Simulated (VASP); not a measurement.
Wanted: the native input for a VASP 6.6.1 run.

| Item | Value |
| --- | --- |
| Task | single point |
| Functional | PBE |
| Potentials or basis | VASP PAW PBE potentials, release 64 (Be, Pt, C) |
| Cutoff | 520 eV |
| k mesh | 10 × 10 × 10 |
| Occupations | gaussian, width 0.1 eV |
| Spin | no spin polarisation |
| Dipole correction | no |
| Further INCAR settings | ALGO = Normal; EDIFF = 1e-06; NBANDS = 20 |

The structure of BePtC3 lies in POSCAR:

```
BePtC3
1.0
    3.6083015004      0.0000000000      0.0000000000
    0.0000000000      3.6083015004      0.0000000000
    0.0000000000      0.0000000000      3.6083015004
Be Pt C
1 1 3
Direct
    0.5000000000      0.5000000000      0.5000000000
    0.0000000000      0.0000000000      0.0000000000
    0.5000000000      0.5000000000      0.0000000000
    0.0000000000      0.5000000000      0.5000000000
    0.5000000000      0.0000000000      0.5000000000
```

The cell was built by a generator and needn't be a form met in nature.

The cell isn't the ideal one: species swapped into the Rb3AuO type (Pm-3m, No. 221).

The input as run:

INCAR

```
SYSTEM = BePtC3
PREC = Accurate
ENCUT = 520
EDIFF = 1E-6
ISMEAR = 0
SIGMA = 0.1
LREAL = .False.
LASPH = .True.
NELM = 60
ALGO = Normal
ISIF = 2
LWAVE = .False.
LCHARG = .True.
GGA = PE
LELF = .True.
LVHAR = .True.
NBANDS = 20
```

KPOINTS

```
Automatic mesh
0
Gamma
  10 10 10
  0 0 0
```

Potentials or basis: VASP PAW PBE potentials, release 64 (Be, Pt, C).

The run is started by

```sh
$ cat potpaw_PBE.64/Be/POTCAR potpaw_PBE.64/Pt/POTCAR potpaw_PBE.64/C/POTCAR > POTCAR
$ mpirun -np 1 vasp_std > vasp.out
```

It gave:

```json
{
 "Pressure": "0.1 GPa",
 "Band gap on the k mesh": "none (metal or under the smearing width)"
}
```

Run time: 20 s on 1 thread of Intel(R) Xeon(R) 6975P-C (Granite Rapids), on a shared host, peak memory 0.19 GiB.
